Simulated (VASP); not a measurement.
# VSe (Pm-3m) in VASP: single point with PBE

Aim: the single point of VSe with PBE.

Everything below comes from runs of VASP 6.6.1. Logs are shortened: lines on timing, memory, paths and dates and some standing lists are left out, and cuts for length are marked.

### Step 1. The cell of the first run

Symmetry: Pm-3m, No. 221, cubic system. The conventional cell has a = 3.320 Å, b = 3.320 Å, c = 3.320 Å, α = 90.00°, β = 90.00°, γ = 90.00°. Within 3.8 Å of V (site symmetry m-3m) lie 8 Se at 2.87 Å and 6 V at 3.32 Å. Within 3.8 Å of Se (site symmetry m-3m) lie 8 V at 2.87 Å and 6 Se at 3.32 Å.

### Step 2. Single point, PBE, collinear spin, ferromagnetic start

Contents of INCAR:

```
SYSTEM = VSe
PREC = Accurate
ENCUT = 500
EDIFF = 1E-6
ISMEAR = -1
SIGMA = 0.05
LREAL = .False.
LASPH = .True.
NELM = 200
ALGO = Normal
ISIF = 2
LWAVE = .False.
LCHARG = .False.
ISPIN = 2
MAGMOM = 3.5 0
LORBIT = 11
LMAXMIX = 4
GGA = PE
NBANDS = 20
GGA_COMPAT = .False.
```

Contents of KPOINTS:

```
Automatic mesh
0
Gamma
  8 8 8
  0 0 0
```

Contents of POSCAR:

```
VSe
1.0
    3.3195141700      0.0000000000      0.0000000000
    0.0000000000      3.3195141700      0.0000000000
    0.0000000000      0.0000000000      3.3195141700
V Se
1 1
Direct
    0.0000000000      0.0000000000      0.0000000000
    0.5000000000      0.5000000000      0.5000000000
```

Potentials or basis: VASP PAW PBE potentials, release 64 (V_sv, Se).

The run is started by

```sh
cat potpaw_PBE.64/V_sv/POTCAR potpaw_PBE.64/Se/POTCAR > POTCAR
mpirun -np 1 vasp_std > vasp.out
```

OUTCAR:

```text
SYSTEM = VSe
   PREC = Accurate
   ENCUT = 500
   EDIFF = 1E-6
   ISMEAR = -1
   LREAL = .False.
   LASPH = .True.
   NELM = 200
   ISIF = 2
   ISPIN = 2
   LORBIT = 11
   GGA = PE

 ion  position               nearest neighbor table
   1  0.000  0.000  0.000-
   2  0.500  0.500  0.500-

  LATTYP: Found a simple cubic cell.
 ALAT       =     3.3195141700

  Lattice vectors:

 A1 = (   3.3195141700,   0.0000000000,   0.0000000000)
 A2 = (   0.0000000000,   3.3195141700,   0.0000000000)
 A3 = (   0.0000000000,   0.0000000000,   3.3195141700)

Analysis of symmetry for initial positions (statically):
=====================================================================
 Subroutine PRICEL returns:
 Original cell was already a primitive cell.

 Routine SETGRP: Setting up the symmetry group for a
 simple cubic supercell.

 Subroutine GETGRP returns: Found 48 space group operations
 (whereof 48 operations were pure point group operations)
 out of a pool of 48 trial point group operations.

The static configuration has the point symmetry O_h .

Analysis of symmetry for dynamics (positions and initial velocities):
=====================================================================
 Subroutine PRICEL returns:
 Original cell was already a primitive cell.

 Routine SETGRP: Setting up the symmetry group for a
 simple cubic supercell.

 Subroutine GETGRP returns: Found 48 space group operations
 (whereof 48 operations were pure point group operations)
 out of a pool of 48 trial point group operations.

The dynamic configuration has the point symmetry O_h .

Analysis of structural, dynamic, and magnetic symmetry:
=====================================================================
 Subroutine PRICEL returns:
 Original cell was already a primitive cell.

 Routine SETGRP: Setting up the symmetry group for a
 simple cubic supercell.

 Subroutine GETGRP returns: Found 48 space group operations
 (whereof 48 operations were pure point group operations)
 out of a pool of 48 trial point group operations.

The overall configuration has the point symmetry O_h .

 Subroutine INISYM returns: Found 48 space group operations
 (whereof 48 operations are pure point group operations),
 and found     1 'primitive' translations

----------------------------------------------------------------------------------------

[... 110 lines left out ...]
   IMIX   =      4    mixing-type and parameters
     AMIX     =   0.40;   BMIX     =  1.00
     AMIX_MAG =   1.60;   BMIX_MAG =  1.00
  volume/ion in A,a.u.               =      18.29       123.42
  Fermi-wavevector in a.u.,A,eV,Ry     =   1.315987  2.486854 23.562856  1.731821
  Thomas-Fermi vector in A             =   2.446131
   LORBIT       =     11    0 simple, 1 ext, 2 COOP (PROOUT), +10 PAW based schemes
   GGA     = PE    functional components
   LHFCALC =     F    Hartree Fock is set to
   AEXX    =    0.0000 exact exchange contribution
   IVDW    =     0    specifies the selected vdW correction
   LEPSILON=     F    determine dielectric tensor
   LRPA    =     F    only Hartree local field effects (RPA)
 spin polarized calculation
  energy-cutoff  :      500.00
  volume of cell :       36.58
 maximum number of plane-waves:       952
   NGX = 13   NGY = 13   NGZ = 13

 number of electron      19.0000018 magnetization       2.7359926

 Free energy of the ion-electron system (eV)
  ---------------------------------------------------
  ext. energy  EPLUGINS =         0.00000000
  ---------------------------------------------------
  free energy    TOTEN  =       -12.70782879 eV

  energy without entropy =      -12.69499993  energy(sigma->0) =      -12.70141436

 E-fermi :   7.4151     XC(G=0): -11.0466

 val. band max:        7.3973763171   @ k =   0.3750   0.1250   0.0000
 cond. band min:       7.4227876619   @ k =   0.1250   0.1250   0.1250
 fundamental gap:      0.0254113448
 Fermi energy:         7.4151297766

 spin component 1

 k-point     1 :       0.0000    0.0000    0.0000
  band No.  band energies     occupation
      1     -57.9415      1.00000
      2     -31.7871      1.00000
      3     -31.7871      1.00000
      4     -31.7871      1.00000
      5      -7.6789      1.00000
      6       5.1447      1.00000
[... 541 lines left out ...]
     19      21.2262      0.00000
     20      21.8685      0.00000

 [... further k-points ...]

 spin component 2

 k-point     1 :       0.0000    0.0000    0.0000
  band No.  band energies     occupation
      1     -55.4854      1.00000
      2     -29.3474      1.00000
      3     -29.3474      1.00000
      4     -29.3474      1.00000
      5      -7.7307      1.00000
      6       5.8009      1.00000
[... 541 lines left out ...]
     19      21.7545      0.00000
     20      22.8280      0.00000

 [... further k-points ...]

------------------------ aborting loop because EDIFF is reached ----------------------------------------

  FORCE on cell =-STRESS in cart. coord.  units (eV):
  Direction    XX          YY          ZZ          XY          YZ          ZX
  --------------------------------------------------------------------------------------
  -------------------------------------------------------------------------------------
  Total       -1.4803370     -1.4803370     -1.4803370      0.0000000      0.0000000      0.0000000
  in kB      -64.8406852    -64.8406852    -64.8406852      0.0000000      0.0000000      0.0000000
  external PRESSURE =     -64.8406852 kB  Pullay stress =       0.0000000 kB

 VOLUME and BASIS-vectors are now :
 -----------------------------------------------------------------------------
  energy-cutoff  :      500.00
  volume of cell :       36.58
      direct lattice vectors                 reciprocal lattice vectors
     3.319514170  0.000000000  0.000000000     0.301248902  0.000000000  0.000000000
     0.000000000  3.319514170  0.000000000     0.000000000  0.301248902  0.000000000
     0.000000000  0.000000000  3.319514170     0.000000000  0.000000000  0.301248902

 POSITION                                       TOTAL-FORCE (eV/Angst)
 -----------------------------------------------------------------------------------
      0.00000      0.00000      0.00000         0.000000      0.000000      0.000000
      1.65976      1.65976      1.65976         0.000000      0.000000      0.000000
 -----------------------------------------------------------------------------------
    total drift:                                0.000000      0.000000      0.000000

  FREE ENERGIE OF THE ION-ELECTRON SYSTEM (eV)
  ---------------------------------------------------
  free  energy   TOTEN  =       -12.7078287934 eV

  energy  without entropy=      -12.6949999286  energy(sigma->0) =      -12.70141436

 total charge

# of ion       s       p       d       tot
------------------------------------------
    1        2.162   6.081   3.043  11.286
    2        1.481   2.279   0.055   3.814
--------------------------------------------------
tot          3.642   8.360   3.098  15.100

 magnetization (x)

# of ion       s       p       d       tot
------------------------------------------
    1        0.036   0.032   2.434   2.502
    2        0.013  -0.224   0.025  -0.186
--------------------------------------------------
tot          0.049  -0.192   2.459   2.316
```

OSZICAR:

```text
N       E                     dE             d eps       ncg     rms          rms(c)
DAV:   1     0.149037268592E+03    0.14904E+03   -0.89914E+03  2800   0.902E+02
DAV:   2    -0.780779001846E+01   -0.15685E+03   -0.15050E+03  2968   0.279E+02
DAV:   3    -0.133475553621E+02   -0.55398E+01   -0.54713E+01  3236   0.534E+01
DAV:   4    -0.133836155140E+02   -0.36060E-01   -0.36049E-01  3080   0.467E+00
DAV:   5    -0.133838241899E+02   -0.20868E-03   -0.20867E-03  3220   0.396E-01    0.140E+01
DAV:   6    -0.128296743119E+02    0.55415E+00   -0.69384E+00  3076   0.213E+01    0.832E+00
DAV:   7    -0.127035374891E+02    0.12614E+00   -0.14928E+00  2980   0.112E+01    0.251E+00
DAV:   8    -0.127048948545E+02   -0.13574E-02   -0.14262E-01  3072   0.230E+00    0.129E+00
DAV:   9    -0.127072076962E+02   -0.23128E-02   -0.30096E-02  2944   0.161E+00    0.484E-01
DAV:  10    -0.127075541801E+02   -0.34648E-03   -0.52573E-03  3084   0.536E-01    0.222E-01
DAV:  11    -0.127078122945E+02   -0.25811E-03   -0.86755E-04  3060   0.193E-01    0.801E-02
DAV:  12    -0.127078243768E+02   -0.12082E-04   -0.76716E-05  2984   0.724E-02    0.310E-02
DAV:  13    -0.127078286049E+02   -0.42282E-05   -0.17839E-05  3032   0.337E-02    0.118E-02
DAV:  14    -0.127078287934E+02   -0.18848E-06   -0.17659E-06  2332   0.101E-02
   1 F= -.12707829E+02 E0= -.12701414E+02  d E =-.128289E-01  mag=     2.7364
```

It took 23 s on 1 thread of Intel Xeon 8481C, shared host; peak memory 0.17 GiB.

Results:

```yaml
Free_energy: -12.7078 eV
Pressure: -6.5 GPa
Net_moment: 2.74 μB per cell
Site_moments: V +2.50; Se -0.19 μB
Valence_electrons_inside_the_program's_atomic_spheres: V 11.29; Se 3.81
```

Levels at points of the mesh, in eV from the Fermi level:
Spin up:
```tsv
k point	band 8	band 9	band 10	band 11	band 12	band 13	band 14	band 15
(0.00, 0.00, 0.00)	-1.56	-1.56	-1.56	-0.27	-0.27	-0.27	1.14	7.21
(0.50, 0.00, 0.00)	-2.60	-1.77	-0.16	0.32	2.04	2.04	3.94	6.35
(0.50, 0.50, 0.00)	-2.43	-0.92	-0.92	-0.50	0.03	0.36	2.16	8.76
(0.50, 0.50, 0.50)	-5.59	0.40	0.40	1.68	1.68	1.68	1.78	1.78
```
Spin down:
```csv
k point,band 5,band 6,band 7,band 8,band 9,band 10,band 11,band 12
"(0.00, 0.00, 0.00)",-15.15,-1.61,-1.61,-1.61,-0.38,-0.38,2.06,2.06
"(0.50, 0.00, 0.00)",-14.04,-7.00,-1.90,-1.90,0.38,2.21,2.56,3.50
"(0.50, 0.50, 0.00)",-13.31,-5.40,-5.40,-0.75,-0.19,1.22,1.22,1.55
"(0.50, 0.50, 0.50)",-12.33,-5.24,-5.24,-5.24,2.70,2.70,2.70,2.77
```

Caveat: the cell stands under tension. With open d or f shells a metallic result of PBE can be an artefact of self-interaction; +U or a hybrid may open a gap.
